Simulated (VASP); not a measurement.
Calculation: PBE GGA, VASP's PBE PAW potentials (set 64) (plane waves; VASP).

VASP ran on this input.

### POSCAR
```
C35NSi36
9.2819620
  0.4999999812  -0.8660253986   0.0000000000
  0.4999999812   0.8660253986   0.0000000000
  0.0000000000   0.0000000000   1.0911145089
Si C N
36 35 1
Direct
  0.9979414815   0.0015554274   0.0006650513
  0.9994964149   0.9997754087   0.5005649460
  0.2209378268   0.1100687044   0.7501573846
  0.1099819622   0.2212024072   0.2529698680
  0.9982361965   0.3293272251   0.0007693290
  0.9995887035   0.3324067897   0.5006275798
  0.2212102079   0.4436527478   0.7502027557
  0.1127849282   0.5585560779   0.2506107250
  0.0009800394   0.6669158349   0.0010213016
  0.9987833795   0.6657772411   0.5002141809
  0.2222274563   0.7774827076   0.7501873578
  0.1126358355   0.8867334799   0.2505919370
  0.3328285093   0.9987589322   0.0010660594
  0.3336903627   0.0005611190   0.5002616362
  0.5560951071   0.1102082319   0.7502181478
  0.4467981929   0.2265825939   0.2506883180
  0.3361738770   0.3343586631   0.0005316184
  0.3286549114   0.3306348933   0.4995623972
  0.5555000303   0.4440335004   0.7562309627
  0.4466358451   0.5525832033   0.2507811165
  0.3329273008   0.6669107526   0.0010712498
  0.3338019544   0.6656321198   0.5002175542
  0.5561191182   0.7786623115   0.7502006280
  0.4410025473   0.8867880726   0.2506813707
  0.6704783540   0.0017068567   0.0007807470
  0.6670807995   0.0000100940   0.5006144642
  0.8888683689   0.1108600718   0.7541066972
  0.7783044820   0.2214388589   0.2531225699
  0.6653525433   0.3345402484   0.0005261064
  0.6690071849   0.3305878825   0.4995334084
  0.8895883676   0.4435737958   0.7502178989
  0.7728472449   0.5527049132   0.2506920252
  0.6650210934   0.6633494742   0.0004698061
  0.6683234614   0.6702568791   0.4996187891
  0.8893655975   0.7784933419   0.7501375975
  0.7780649204   0.8894463609   0.2529042092
  0.0005312471   0.9989312156   0.8127920856
  0.0004425092   0.9988087280   0.3135187137
  0.2233534022   0.1117041157   0.5619625636
  0.1116853944   0.2221571801   0.0624595131
  0.0008283711   0.3344532715   0.8129182198
  0.0007287991   0.3343211209   0.3136046269
  0.2235196768   0.4442670447   0.5620091116
  0.1108641229   0.5547490399   0.0616109975
  0.9992348978   0.6659870477   0.8124791863
  0.9986127428   0.6655658443   0.3126323295
  0.2221122856   0.7773285471   0.5614556376
  0.1107288062   0.8889345886   0.0615864722
  0.3336880527   0.0004615440   0.8125015733
  0.3338600311   0.0008412972   0.3126867970
  0.5551003068   0.1118092616   0.5620063192
  0.4442505662   0.2213673100   0.0620846176
  0.3327513003   0.3326023589   0.8122139798
  0.3336949012   0.3329554110   0.3131743847
  0.4439865959   0.5553878265   0.0621401020
  0.3337863342   0.6660309213   0.8125117085
  0.3338692634   0.6655740566   0.3126870121
  0.5552125366   0.7760404183   0.5619742261
  0.4450512722   0.8889488323   0.0616762844
  0.6653367333   0.9991123996   0.8129002224
  0.6652491333   0.9989943731   0.3136037570
  0.8887387620   0.1107407377   0.5639779805
  0.7776334613   0.2223605976   0.0625416298
  0.6670280251   0.3328120017   0.8121834485
  0.6663441565   0.3331968267   0.3131498019
  0.8877751477   0.4443623354   0.5619849205
  0.7783682309   0.5556192584   0.0620728500
  0.6667901115   0.6667643901   0.8121700292
  0.6661955696   0.6655936110   0.3132196680
  0.8873626287   0.7757623770   0.5618858197
  0.7773001194   0.8878975503   0.0624069161
  0.5554358986   0.4439393369   0.5628016996
```

**INCAR**
```
# general
SYSTEM     = C35NSi36
PREC       = Normal
ENCUT      = 400
LREAL      = Auto
LASPH      = .True.
ISYM       = 0
NELECT     = 291.0

# electronic loop
EDIFF      = 1E-6
NELM       = 100
NELMIN     = 4
ALGO       = Fast

# smearing
ISMEAR     = 0
SIGMA      = 0.05

# functional
GGA        = PE

# spin
ISPIN      = 2
MAGMOM     = 72*0.0139
NUPDOWN    = 1

# output
LWAVE      = .True.
LCHARG     = .False.
LORBIT     = 11

# other
LHYPERFINE = .True.
```

KPOINTS:
```
Regular mesh
0
gamma
  1 1 1
```

POTCAR, in this order: Si C N (PBE.64 set). Program: vasp_gam. Read from the step before: WAVECAR.

The run wrote:

**OSZICAR**
```
       N       E                     dE             d eps       ncg     rms          rms(c)
DAV:   1    -0.510941418105E+03   -0.51094E+03   -0.11764E-05   768   0.828E-03    0.333E-03
RMM:   2    -0.510941417093E+03    0.10123E-05   -0.32976E-06   582   0.355E-03    0.129E-03
RMM:   3    -0.510941417151E+03   -0.58710E-07   -0.14164E-06   531   0.195E-03    0.100E-03
RMM:   4    -0.510941417180E+03   -0.28798E-07   -0.22417E-07   456   0.899E-04
   1 F= -.51094142E+03 E0= -.51094103E+03  d E =-.783162E-03  mag=     1.0000
```

OUTCAR:
```
------------------------ aborting loop because EDIFF is reached ----------------------------------------
  FORCE on cell =-STRESS in cart. coord.  units (eV):
  Direction    XX          YY          ZZ          XY          YZ          ZX
  --------------------------------------------------------------------------------------
  Total       33.9970318     34.3211523     -3.6749422     -0.0447939     -0.0237070     -0.0128313
  in kB       72.0827391     72.7699608     -7.7918537     -0.0949749     -0.0502652     -0.0272058
  external PRESSURE =      45.6869488 kB  Pullay stress =       0.0000000 kB
  volume of cell :      755.65
      direct lattice vectors                 reciprocal lattice vectors
     4.640980826 -8.038414841  0.000000000     0.107735847 -0.062201318  0.000000000
     4.640980826  8.038414841  0.000000000     0.107735847  0.062201318  0.000000000
     0.000000000  0.000000000 10.127683410     0.000000000  0.000000000  0.098739263
 POSITION                                       TOTAL-FORCE (eV/Angst)
 -----------------------------------------------------------------------------------
      4.63865     -8.00936      0.00674         0.000881      0.000513      0.002831
      9.27858      0.00224      5.06956         0.003862      0.002590      0.004083
      1.53619     -0.89121      7.59736        -0.000737     -0.000326      0.004417
      1.53702      0.89404      2.56200         0.008088      0.000311      0.005873
      6.16120     -5.37697      0.00779        -0.010782      0.001602     -0.001431
      6.18177     -5.36308      5.07020         0.001251     -0.007412     -0.001785
      3.08562      1.78809      7.59782        -0.005722      0.000774      0.005059
      3.11568      3.58329      2.53811        -0.009719     -0.001489      0.000453
      3.09969      5.35307      0.01034        -0.000871      0.000275     -0.002073
      7.72519     -2.67684      5.06601        -0.001101     -0.008443     -0.003782
      4.63964      4.46337      7.59766        -0.001872      0.002543     -0.002033
      4.63805      6.22252      2.53792         0.001775      0.014745      0.003238
      6.17987      5.35302      0.01080        -0.005263     -0.002749     -0.004592
      1.55125     -2.67783      5.06649        -0.000132      0.007350     -0.002635
      3.09230     -3.58422      7.59797        -0.000489      0.005473      0.000405
      3.12515     -1.77018      2.53889         0.004676      0.000492     -0.003894
      3.11193     -0.01459      0.00538         0.000611      0.002919      0.002680
      3.05975      0.01592      5.05941         0.000470     -0.002158      0.004475
      4.63882     -0.89601      7.65887         0.001927      0.001285      0.001883
      4.63736      0.85165      2.53983         0.001114     -0.002993     -0.005308
      4.64023      2.68470      0.01085        -0.007578      0.007592     -0.004678
      4.63835      2.66739      5.06605         0.006778      0.004218      0.000134
      6.19470      1.78889      7.59779        -0.006624      0.000534      0.001745
      6.16225      3.58341      2.53882         0.008736     -0.005511     -0.003551
      3.11960     -5.37586      0.00791         0.004089     -0.001247     -0.001130
      3.09596     -5.36219      5.07006         0.000897     -0.005654      0.001297
      4.63972     -6.25395      7.63735         0.000358     -0.002429      0.011056
      4.63979     -4.47632      2.56355        -0.004517      0.001121      0.001344
      4.64048     -2.65921      0.00533        -0.004372     -0.001736      0.003151
      4.63910     -2.72035      5.05912         0.000243      0.002909      0.003536
      6.18718     -3.58525      7.59797         0.001550      0.005183     -0.001988
      6.15186     -1.76960      2.53893         0.001307      0.001973     -0.005328
      6.16494     -0.01344      0.00476         0.008948     -0.006142      0.008891
      6.21233      0.01554      5.05998         0.025944     -0.002210      0.001986
      7.74050     -0.89124      7.59716        -0.000905     -0.003647      0.003300
      7.73889      0.89533      2.56133        -0.004107     -0.007992      0.007092
      4.63849      8.02555      8.23170        -0.001050     -0.003174      0.006072
      4.63751      8.02528      3.17522         0.000927      0.002500      0.006397
      1.55500     -0.89748      5.69138         0.005902     -0.003844     -0.001601
      1.54936      0.88802      0.63257        -0.001129     -0.000672      0.000110
      1.55604      2.68182      8.23298        -0.007516      0.000720     -0.005977
      1.55496      2.68155      3.17609        -0.009862      0.001444      0.003076
      3.09919      1.77446      5.69185         0.002612      0.001425     -0.005222
      3.08910      3.56813      0.62398        -0.002458     -0.002022     -0.004471
      7.72826     -2.67878      8.22853        -0.002511     -0.000136     -0.004267
      7.72342     -2.67717      3.16624         0.003880      0.000530     -0.000237
      4.63839      4.46306      5.68624        -0.002649      0.000852     -0.004652
      4.63942      6.25554      0.62373         0.001791     -0.006694     -0.001357
      1.55078     -2.67861      8.22876         0.000953     -0.000656     -0.002522
      1.55334     -2.67694      3.16679        -0.003025     -0.001924     -0.003603
      3.09511     -3.56336      5.69182         0.003019     -0.004975     -0.000588
      3.08912     -1.79163      0.62877        -0.003451      0.002958     -0.001472
      3.08789     -0.00120      8.22585         0.005387      0.006728     -0.003640
      3.09391     -0.00594      3.17173         0.014535      0.007306      0.002492
      4.63808      0.89549      0.62934         0.007721     -0.002695     -0.004721
      4.64013      2.67072      8.22886        -0.001828      0.001111     -0.004892
      4.63840      2.66638      3.16680         0.005532      0.000956     -0.005200
      6.17832      1.77511      5.69150        -0.006516     -0.001440     -0.002859
      6.19107      3.56823      0.62464        -0.003133     -0.003297     -0.007063
      7.72468      2.68303      8.23280        -0.007768     -0.005695      0.000337
      7.72372      2.68278      3.17608        -0.001306     -0.006643      0.000149
      4.63857     -6.25387      5.71179         0.000344     -0.003944      0.005043
      4.64095     -4.46351      0.63340        -0.009204      0.002000     -0.003458
      4.64024     -2.68657      8.22554        -0.008136     -0.001650      0.000551
      4.63885     -2.67798      3.17148        -0.002981      0.008263      0.006483
      6.18242     -3.56434      5.69161        -0.001703      0.000371      0.001117
      6.19101     -1.79055      0.62865        -0.008241      0.001867     -0.002292
      6.18900     -0.00021      8.22540         0.007048      0.001454      0.004093
      6.18081     -0.00484      3.17219         0.003687      0.002942     -0.004140
      7.71853     -0.89709      5.69060         0.010465      0.002213      0.004314
      7.72815      0.88903      0.63204         0.000107     -0.001467      0.003134
      4.63808     -0.89626      5.69988        -0.008156      0.003023     -0.003853
 -----------------------------------------------------------------------------------
    total drift:                                0.001630     -0.003582      0.141223
  FREE ENERGIE OF THE ION-ELECTRON SYSTEM (eV)
  ---------------------------------------------------
  free  energy   TOTEN  =      -510.9414171801 eV

  energy  without entropy=     -510.9406340177  energy(sigma->0) =     -510.94102560

 total charge

# of ion       s       p       d       tot
------------------------------------------
    1        0.699   0.972   0.000   1.671
    2        0.704   0.965   0.000   1.669
    3        0.696   0.974   0.000   1.670
    4        0.695   0.964   0.000   1.659
    5        0.699   0.972   0.000   1.671
    6        0.704   0.965   0.000   1.670
    7        0.696   0.974   0.000   1.670
    8        0.697   0.970   0.000   1.667
    9        0.702   0.973   0.000   1.675
   10        0.706   0.972   0.000   1.678
   11        0.702   0.964   0.000   1.667
   12        0.697   0.970   0.000   1.667
...
```
(Selected blocks of OUTCAR.)

File OUTCAR:
```
 val. band max:       10.7674456361   @ k =   0.0000   0.0000   0.0000

 cond. band min:      10.9629910536   @ k =   0.0000   0.0000   0.0000


 Fermi energy:        10.8629018975

 spin component 1

 k-point     1 :       0.0000    0.0000    0.0000
  band No.  band energies     occupation
      1      -8.0371      1.00000
      2      -7.0824      1.00000
      3      -6.2086      1.00000
      4      -6.0206      1.00000
      5      -5.5538      1.00000
      6      -5.5517      1.00000
      7      -5.5014      1.00000
      8      -5.4993      1.00000
      9      -5.4991      1.00000
     10      -5.1690      1.00000
     11      -4.5358      1.00000
     12      -4.4798      1.00000
     13      -4.4779      1.00000
     14      -4.4500      1.00000
     15      -4.4490      1.00000
     16      -4.4338      1.00000
     17      -4.4212      1.00000
     18      -4.4206      1.00000
     19      -4.3779      1.00000
     20      -4.3772      1.00000
     21      -4.3751      1.00000
     22      -3.9032      1.00000
     23      -3.4086      1.00000
     24      -2.9498      1.00000
     25      -2.9491      1.00000
     26      -2.8042      1.00000
     27      -2.6795      1.00000
     28      -2.6789      1.00000
     29      -2.6535      1.00000
     30      -2.6522      1.00000
     31      -2.6109      1.00000
     32      -2.5243      1.00000
     33      -2.5229      1.00000
     34      -2.4838      1.00000
     35      -2.4836      1.00000
     36      -2.4611      1.00000
     37      -0.5504      1.00000
     38       0.3297      1.00000
     39       0.3307      1.00000
     40       0.5227      1.00000
     41       0.6242      1.00000
     42       0.6450      1.00000
     43       0.6461      1.00000
     44       0.6960      1.00000
     45       0.6970      1.00000
     46       0.7120      1.00000
     47       0.7384      1.00000
     48       0.7604      1.00000
     49       0.7626      1.00000
...
```

At this cut-off the stress carries a Pulay error, which pulls relaxed volumes low. The cell is charged, with a uniform compensating background.  The supercell is sampled at Γ alone, which is coarse: total energies, pressure and levels can be off, energies of defects by several tenths of an eV.

The cell is a supercell with a defect, built from SiC (4h): N_C, charge -2. Nitrogen on a carbon site is a shallow donor, so the surplus electrons sit in spread-out states like those of the conduction band, not in a deep level of the defect. The "val. band max" printed above is the highest of these filled states, and its distance to the "cond. band min" isn't the band gap of SiC.
